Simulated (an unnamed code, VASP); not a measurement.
# BeSnO2 (CuAu-ordered zincblende type (invented)): VASP beside the unnamed code, part 2 of 2

Aim: how closely do two programs agree when they are given the same cell, functional and k mesh? The cell is generated by rule, not measured, and may not be a known phase. The cell is taken from a series of runs on this material, whose earlier steps may have relaxed, scaled, displaced or heated it; both programs get it as it stands.

VASP 6.6.1 and the unnamed code.

So far: Starting point; VASP: relaxation of cell and atoms, PBEsol.

## (3) the unnamed code: relaxation of cell and atoms, PBEsol

Level of this step: the unnamed code beside VASP: Kohn-Sham DFT, plane waves, PBEsol (unnamed code).

The unnamed code runs on its default PAW (the set named soft_2) files.

The same cell, functional, mesh and smearing now go to the unnamed code, which takes its cutoff from its data sets.

The input, input.yaml:

```yaml
crystal:
  lattice:
    - [2.9382156821, 0.0, 0.0]
    - [0.0, 2.9382156821, 0.0]
    - [0.0, 0.0, 5.2161888589]
  atoms:
    - { symbol: Be, position: [0.0, 0.0, 0.0] }
    - { symbol: Sn, position: [0.5, 0.5, 0.5] }
    - { symbol: O, position: [0.0, 0.5, 0.161682831] }
    - { symbol: O, position: [0.5, 0.0, 0.838317169] }
kpoints:
  mp_grid: { grid: [14, 14, 8] }
hamiltonian:
  xc: pbesol
scf:
  occupations: { method: gaussian, width: 0.1 }
output:
  forces: true
  stress: true
  eigenvalues: true
  write_density: true
  write_potential: true
  elf: true
  volumetric_format: npy
relax:
  adjacent_minimum: "off"
  f_tol: 0.005
  max_steps: 80
  cell: { stress_tol: 0.05 }
```

Run with:

```bash
$ dft run input.yaml --threads 2 --pin off --max-ram 5120MiB --backend cpu --events-out ev --progress --plain --runs-dir out
```

Numbers of over 12 decimals in the logs are rounded to 6 here.

What it wrote:

```text
Engine: dft, x86_64-unknown-linux-gnu
Pseudopotentials: kind: paw
Pseudopotential: Be, paw, valence charge 2, recommended cutoff 420 eV (normal), Be.paw
Pseudopotential: Sn, paw, valence charge 14, recommended cutoff 420 eV (normal), Sn.paw
Pseudopotential: O, paw, valence charge 6, recommended cutoff 420 eV (normal), O.paw
Functional definition: PBEsol
  exchange = pbesol_x
  correlation = pbesol_c
Crystal: 4 atoms, lattice volume = 45.032 Å³
Basis set: ecut = 420 eV, 845 PW (Γ), exchange–correlation on 40×40×72 points (8 copies of the dense FFT grid, shifted against one another)
Bands: 18, of which v1, the nominal top of the filled ones, is band 14 counted from 1 (13 counted from 0)
Symmetry: 8 space group operations
Space group: P-4m2 (ITA 115), of the structure as read, at distance tolerance 3.6e-5 Å
k-points: 180 of 1568 (time reversal used)
Non-local potential: Be, projectors of the file, l = 0: 2, l = 1: 2, l = 2: 1
Non-local potential: Sn, projectors of the file, l = 0: 2, l = 1: 2, l = 2: 2, l = 3: 2
Non-local potential: O, projectors of the file, l = 0: 2, l = 1: 2, l = 2: 1
PAW form: soft (Blöchl's): semilocal exchange-correlation on the pseudo side does not see the compensation charge
PAW frozen core: Be, regenerated for the run's functional, and the local potential with it (the file was generated under x = pbe(κ = 0.804, μ = 0.219515), c = pbe(β = 0.066725))
PAW frozen core: Sn, regenerated for the run's functional, and the local potential with it (the file was generated under x = pbe(κ = 0.804, μ = 0.219515), c = pbe(β = 0.066725))
PAW frozen core: O, regenerated for the run's functional, and the local potential with it (the file was generated under x = pbe(κ = 0.804, μ = 0.219515), c = pbe(β = 0.066725))
PAW one-centre angular grid: Be, 110 points (default); XC on 64 Gauss nodes
PAW one-centre angular grid: Sn, 590 points (default); XC on 64 Gauss nodes
PAW one-centre angular grid: O, 110 points (default); XC on 64 Gauss nodes
Initial density: superposition of atomic densities (neutral atoms: chi_scale 0, normalization atom), corrected by the library's trained network
Initial wavefunctions: pseudopotential atomic-orbital guess
Functional: x = pbesol(κ = 0.804, μ = 0.123457), c = pbesol(β = 0.046)
SCF iter   1: F=—  HF=-7162.996333 eV  |F-HF|=—  |Δ(HF+E_count)|=         —  Δρ=1.65e-2  dr2=9.83e-2  ethr=1.77e-3  ⟨swp⟩=5.2  Hψ=16681  notcnv=0
preconditioner: auto → Kerker (q_TF=auto, 2.521 Å⁻¹)  [metal: Δε(μ)=0.019 eV  Ē_g=17.888 eV  σ=0.100 eV  W_gap=0.11  n_scr=16 (ndim 8)  ℏωp=29.3 eV  f_vac=0.000  D(μ)=1.20/eV (n_scr^D=6)]
SCF iter   2: F=—  HF=-7162.972725 eV  |F-HF|=—  |Δ(HF+E_count)|=   2.36e-2  Δρ=2.90e-3  dr2=2.40e-3  ethr=3.51e-4  ⟨swp⟩=2.4  Hψ=6328  notcnv=0  defer=2
SCF iter   3: F=—  HF=-7162.972613 eV  |F-HF|=—  |Δ(HF+E_count)|=   1.12e-4  Δρ=1.70e-3  dr2=1.00e-3  ethr=8.56e-6  ⟨swp⟩=2.0  Hψ=5665  notcnv=0  defer=2
SCF iter   4: F=—  HF=-7162.972678 eV  |F-HF|=—  |Δ(HF+E_count)|=   6.49e-5  Δρ=8.30e-4  dr2=3.01e-4  ethr=3.58e-6  ⟨swp⟩=1.0  Hψ=3235  notcnv=0  defer=2
SCF iter   5: F=—  HF=-7162.972630 eV  |F-HF|=—  |Δ(HF+E_count)|=   4.79e-5  Δρ=2.00e-4  dr2=2.40e-5  ethr=1.07e-6  ⟨swp⟩=2.6  Hψ=5339  notcnv=0  defer=2
SCF iter   6: F=—  HF=-7162.972564 eV  |F-HF|=—  |Δ(HF+E_count)|=   6.62e-5  Δρ=2.85e-5  dr2=6.14e-7  ethr=8.56e-8  ⟨swp⟩=2.4  Hψ=5793  notcnv=0  defer=2
SCF iter   7: F=-7162.972564 eV  HF=-7162.972564 eV  |F-HF|=1.33e-9  |Δ(HF+E_count)|=   1.24e-7  Δρ=3.98e-6  dr2=9.15e-9  ethr=3.57e-10  ⟨swp⟩=10.5  Hψ=24579  notcnv=0
SCF 1 converged in 7 iterations: F = -7162.972564 eV  dr2 = 9.15e-9
  greatest PAW one-centre occupation: 0.993 electrons in one spin orbital (limit 2), on the Sn atom at site 1 (counted from 0), in its partial waves of l = 2
relax step   1: F+E_penalty+E_count = -7162.97256414 eV  Δ(F+E_penalty+E_count) = +0.000e0 eV  max|allowed force component| = 5.714e-3 eV/Å  Δτ_max = 0.0000 Å  P = +0.115 GPa  Ω = 45.032 Å³  (7 SCF iters, dr2 threshold 1.00e-7 eV, accepted)
[...]
relax step   2: F+E_penalty+E_count = -7162.97246197 eV  Δ(F+E_penalty+E_count) = +1.022e-4 eV  max|allowed force component| = 5.686e-3 eV/Å  Δτ_max = 0.0000 Å  P = +0.032 GPa  Ω = 45.060 Å³  energy of the carried Pulay correction = -1.162e-4 eV  (4 SCF iters, dr2 threshold 3.91e-8 eV, accepted)
[...]
relax step   3: F+E_penalty+E_count = -7162.97241416 eV  Δ(F+E_penalty+E_count) = +4.781e-5 eV  max|allowed force component| = 7.097e-4 eV/Å  Δτ_max = 0.0002 Å  P = +0.001 GPa  Ω = 45.073 Å³  energy of the carried Pulay correction = -1.673e-4 eV  (5 SCF iters, dr2 threshold 2.02e-9 eV, accepted)
[...]
relax step   4: F+E_penalty+E_count = -7162.97255690 eV  Δ(F+E_penalty+E_count) = -1.427e-4 eV  max|allowed force component| = 7.372e-4 eV/Å  Δτ_max = 0.0000 Å  P = +0.007 GPa  Ω = 45.073 Å³  stress off target by 3.09e-2 GPa  SCF on the basis re-selected at this cell (its energy is not comparable with the rows above)  (4 SCF iters)
basis re-selected at this cell: Δ(F+E_penalty+E_count) = -1.427e-4 eV, ΔP = +0.006 GPa vs the last step (what re-selecting the basis moved, of the pressure what is left beyond the Pulay correction that the steps carried, after the strain that the cell walked since its last selection, with what the two solves' SCF thresholds leave and, on support functions, any second-order correction that the steps lacked; it is no m [...]
SCF converged after 4 iterations
Free energy (F): -7162.972557 eV
Harris-Foulkes:  -7162.972557 eV  (|F-HF|=1.91e-11)
Internal energy: -7162.966777 eV  (E = F + TS)
E sigma→0 (E₀):  -7162.969667 eV
Entropy (-TS):   -0.005779 eV (-1.445 meV/atom)
Fermi energy:    10.023789 eV
--- Per-component energies (eV) ---
  E_band       = -66.959513
  E_kinetic    = 558.836771
  E_local      = -1429.409971  (includes V_loc(G=0)·N_el)
  E_nonlocal   = 71.237773
  E_hartree    = 733.226597
  E_xc         = -544.845259
  E_vxc        = -305.201531  (∫ρ·V_xc dr)
  E_paw        = -4428.003085  (= ΣΔE_a)
  E_vpaw       = -428.880698  (= ΣTr[D̂ρ^β])
  E_aug_tail   = 0.004924  (compensation charges beyond the density's cutoff)
  E_ewald      = -2124.379475
  E_core_change = 0.364947  (= ΣΔE_core)
  E_smearing   = -0.005779  (= −TS)
  E_closure    = -0.000000  (closes the sum)
  Σ components = -7162.972557   (vs F -7162.972557, Δ=0.00e0)
--- Forces (eV/Å), atoms counted from 1 ---
  atom   1  Be    -0.00000000    -0.00000000     0.00000000
  atom   2  Sn    -0.00000000    -0.00000000    -0.00000000
  atom   3  O      0.00000000     0.00000000     0.00073723
  atom   4  O     -0.00000000    -0.00000000    -0.00073723
  max |Σ_I F_I| component: 2.84e-16 eV/Å
--- Stress (GPa, compression-positive) ---
       -0.005702      -0.000000       0.000000
       -0.000000      -0.005702       0.000000
        0.000000       0.000000       0.030945
  P = ⅓ Tr σ = 0.0065 GPa (0.065 kbar)
--- Band table (eV; the first three rows and the last of 180) ---
  k-point 0: bands = [... 10 lower, 5.9429, 7.5659, 8.1859, 8.1859, 13.5188, 17.8631, 17.9051, 17.9051]
  k-point 1: bands = [... 10 lower, 5.8773, 7.8850, 8.1522, 8.1522, 13.4105, 17.1114, 17.9337, 17.9337]
  k-point 2: bands = [... 10 lower, 5.9298, 8.0689, 8.0689, 8.5489, 13.0491, 16.3042, 18.0031, 18.0031]
  k-point 179: bands = [... 10 lower, 5.0458, 5.0458, 5.1949, 11.3024, 11.3024, 11.9407, 15.2920, 17.4119]
--- Relaxed structure (3 steps of the walk, 3 accepted, 1 SCFs on fresh bases) ---
  F+E_penalty+E_count = -7162.97255690 eV   max|allowed force component| = 7.372e-4 eV/Å   (the final SCF, on the basis selected at the relaxed cell)
  cell:  # Å, volume = 45.0730 Å³
    - [2.939477, 0.0, 0]
    - [0.0, 2.939477, 0.0]
    - [0, 0.0, 5.216461]
  atoms:
    - { symbol: Be, position: [0, 0.0, 0] }
    - { symbol: Sn, position: [0.5, 0.5, 0.500000] }
    - { symbol: O, position: [0, 0.5, 0.161728] }
    - { symbol: O, position: [0.5, 0.0, 0.838272] }
```

Wall time 12 s (2 threads of AMD EPYC 9R45 (Zen 5), shared host); peak memory 0.54 GiB.

In the SCF lines HF is the Harris–Foulkes energy and dr2 the Hartree energy of the density residual, in eV; the loop may stop once dr2 is under the threshold and the program's other checks hold. Hψ counts applications of the Hamiltonian.

## (4) Comparison

Known differences besides the potentials themselves: the cutoff is 420 eV in the unnamed code and 600 eV in VASP; the unnamed code makes its cores anew for this functional, VASP keeps those of its PBE data sets; the unnamed code adds a Pulay correction to the stress that steers its cell, VASP none. Total energies have different zeros and are not compared.

Compared:

```
                                         quantity  unnamed  VASP  difference
                                      volume (Å³)   45.07  45.12     -0.10 %
edge a after relaxation, in the typed setting (Å)   2.939  2.940     -0.01 %
edge c after relaxation, in the typed setting (Å)   5.216  5.221     -0.08 %
```

## (5) Outcome

| Quantity | Value |
| --- | --- |
| difference in volume (relaxation of cell and atoms, PBEsol) | -0.10 % |

The difference in volume is -0.10 % (relaxation of cell and atoms, PBEsol), within the 1.2 % picked in this series as the mark of a large difference, as far as the stopping tolerances let one tell. How closely two codes agree says nothing of how well the functional describes the real material.

[Lines on the potential files, build, host, timing and source positions are cut from VASP's logs without a mark.]

[Logs are printed without paths, hosts, clocks, repeated set-up lines and the standing remarks that a program may print on its own settings, such as how far it seeks lower states.]

[Hosts, paths, dates, database ids (printed as entryN), source tags and the programs' standing remarks are cut or masked in the printed files.]

[VASP runs that did not converge can be left out without a line of their own.]
